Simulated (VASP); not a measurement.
**A VASP 6.6.1 single-point calculation on LaBi**

INCAR

```
LWAVE = .FALSE.
SIGMA = 0.02
GGA = CA
ISMEAR = -1
LREAL = .FALSE.
NBANDS = 20
NSW = 0
ISIF = 2
LCHARG = .FALSE.
IBRION = -1
EDIFF = 1E-7
ENCUT = 520
ADDGRID = .TRUE.
LASPH = .TRUE.
NELM = 95
PREC = Normal
```

KPOINTS

```
KPOINTS created by Atomic Simulation Environment
0
Gamma
6 6 6
0 0 0
```

POSCAR

```
La Bi
 1.0000000000000000
    -0.0000000000000000    3.3299842441066998    3.3299842441066998
     3.3299842441066998   -0.0000000000000000    3.3299842441066998
     3.3299842441066998    3.3299842441066998   -0.0000000000000000
 La  Bi
   1   1
Cartesian
  0.0000000000000000  0.0000000000000000  0.0000000000000000
  3.3299842441066994  3.3299842441066994  3.3299842441066994
```

The recommended LDA PAW datasets give the neutral cell 26 valence electrons.

Command

```
mpirun -np 1 vasp_std
```

OSZICAR

```
N       E                     dE             d eps       ncg     rms          rms(c)
DAV:   1     0.268161885426E+03    0.26816E+03   -0.11322E+04   640   0.182E+03
DAV:   2     0.238421922000E+02   -0.24432E+03   -0.23374E+03   756   0.334E+02
DAV:   3    -0.951354268041E+01   -0.33356E+02   -0.31787E+02   772   0.160E+02
DAV:   4    -0.122213039976E+02   -0.27078E+01   -0.26580E+01  1148   0.405E+01
DAV:   5    -0.123363734120E+02   -0.11507E+00   -0.11500E+00   988   0.630E+00    0.277E+00
DAV:   6    -0.122605406059E+02    0.75833E-01   -0.17916E-01  1224   0.259E+00    0.155E+00
DAV:   7    -0.122328660358E+02    0.27675E-01   -0.67178E-02  1104   0.219E+00    0.419E-01
DAV:   8    -0.122327716918E+02    0.94344E-04   -0.20501E-03  1104   0.369E-01    0.172E-01
DAV:   9    -0.122326653586E+02    0.10633E-03   -0.68384E-04  1000   0.215E-01    0.216E-02
DAV:  10    -0.122326709528E+02   -0.55943E-05   -0.76860E-05  1216   0.740E-02    0.717E-03
DAV:  11    -0.122326723449E+02   -0.13921E-05   -0.53637E-06   980   0.114E-02    0.241E-03
DAV:  12    -0.122326723143E+02    0.30659E-07   -0.86371E-07  1148   0.614E-03
   1 F= -.12232672E+02 E0= -.12232645E+02  d E =-.554668E-04
```

Standard output (part)

```
POSCAR found type information on POSCAR LaBi
 POSCAR found :  2 types and       2 ions
 LDA part: xc-table for (Slater(with rela. corr.)+CA(PZ))
 , standard interpolation
 POSCAR, INCAR and KPOINTS ok, starting setup
 WAVECAR not read
 entering main loop
```

From OUTCAR

```
k-points           NKPTS =     16   k-points in BZ     NKDIM =     16   number of bands    NBANDS=     20

   NELECT =      26.0000    total number of electrons

   dimension x,y,z NGX =    28 NGY =   28 NGZ =   28
   dimension x,y,z NGXF=    56 NGYF=   56 NGZF=   56

  energy-cutoff  :      520.00
  volume of cell :       73.85
      direct lattice vectors                 reciprocal lattice vectors
     0.000000000  3.329984244  3.329984244    -0.150150861  0.150150861  0.150150861
     3.329984244  0.000000000  3.329984244     0.150150861 -0.150150861  0.150150861
     3.329984244  3.329984244  0.000000000     0.150150861  0.150150861 -0.150150861

 k-points in reciprocal lattice and weights: KPOINTS created by Atomic Simulation Env
   0.00000000  0.00000000  0.00000000       0.005
   0.16666667  0.00000000  0.00000000       0.037
   0.33333333  0.00000000  0.00000000       0.037
   0.50000000  0.00000000  0.00000000       0.019
   0.16666667  0.16666667  0.00000000       0.028
   0.33333333  0.16666667  0.00000000       0.111
   0.50000000  0.16666667  0.00000000       0.111
  -0.33333333  0.16666667  0.00000000       0.111
   ...

 E-fermi :   6.2541

 k-point     1 :       0.0000    0.0000    0.0000
  band No.  band energies     occupation
      1     -26.3896      2.00000
      2     -15.2863      2.00000
      3     -15.2863      2.00000
      4     -15.2382      2.00000
      5     -15.2382      2.00000
      6     -15.2382      2.00000
      7     -10.0496      2.00000
      8     -10.0496      2.00000
      9     -10.0496      2.00000
     10      -4.0640      2.00000
     11       6.5084      0.00001
     12       6.5084      0.00001
     13       6.5084      0.00001
     14       7.5135      0.00000
     15       7.5135      0.00000
     16       7.5135      0.00000
     17       7.8552      0.00000
     18       8.1634      0.00000
     19       8.1635      0.00000
     20       8.1639      0.00000

 k-point     2 :       0.1667    0.0000    0.0000
  band No.  band energies     occupation
      1     -26.3863      2.00000
      2     -15.2902      2.00000
      3     -15.2902      2.00000
      4     -15.2381      2.00000
      5     -15.2370      2.00000
      6     -15.2370      2.00000
      7     -10.1268      2.00000
      8     -10.0423      2.00000
      9     -10.0423      2.00000
     10      -3.8455      2.00000
     11       5.2069      2.00000
     12       5.8347      2.00000
     13       5.8347      2.00000
     14       7.4720      0.00000
     15       7.7171      0.00000
     16       7.7171      0.00000
     17       8.0374      0.00000
     18       8.1201      0.00000
     19       8.1208      0.00000
     20       8.1662      0.00000

 k-point     3 :       0.3333    0.0000    0.0000
  band No.  band energies     occupation
      1     -26.3797      2.00000
      2     -15.2981      2.00000
      3     -15.2981      2.00000
      4     -15.2380      2.00000
      5     -15.2343      2.00000
      6     -15.2343      2.00000
      7     -10.2717      2.00000
      8     -10.0277      2.00000
      9     -10.0277      2.00000
     10      -3.3819      2.00000
     11       3.7167      2.00000
     12       5.0366      2.00000
     13       5.0366      2.00000
     14       7.6285      0.00000
     15       7.9209      0.00000
     16       7.9209      0.00000
     17       8.1096      0.00000
     18       8.1096      0.00000
     19       8.1232      0.00000
     20       8.1709      0.00000

 ...

  Total       -1.5792316     -1.5792316     -1.5792316     -0.0000000     -0.0000000     -0.0000000
  in kB      -34.2609869    -34.2609869    -34.2609869     -0.0000000     -0.0000000     -0.0000000
  external PRESSURE =     -34.2609869 kB  Pullay stress =       0.0000000 kB

 POSITION                                       TOTAL-FORCE (eV/Angst)
 -----------------------------------------------------------------------------------
      0.00000      0.00000      0.00000        -0.000000      0.000000     -0.000000
      3.32998      3.32998      3.32998         0.000000     -0.000000      0.000000
 -----------------------------------------------------------------------------------
    total drift:                                0.000000      0.000000      0.000000

  FREE ENERGIE OF THE ION-ELECTRON SYSTEM (eV)
  ---------------------------------------------------
  free  energy   TOTEN  =       -12.2326723143 eV

  energy  without entropy=      -12.2326168475  energy(sigma->0) =      -12.23264458
```

It converged. Results: gap between bands v and c on the k mesh -0.38 eV (bands overlap: a metal); least direct gap on the k mesh 0.13 eV; pressure -3.4 GPa. Band v is the last that the valence electrons fill when counted band by band, and c is the next.

On sound settings LDA gives a gap of -0.38 eV on its mesh and a pressure of -3.4 GPa for the intended cell.

The run took about 10 s on one core of a shared host (Intel Xeon 6975P-C) and held 0.24 GiB at most.
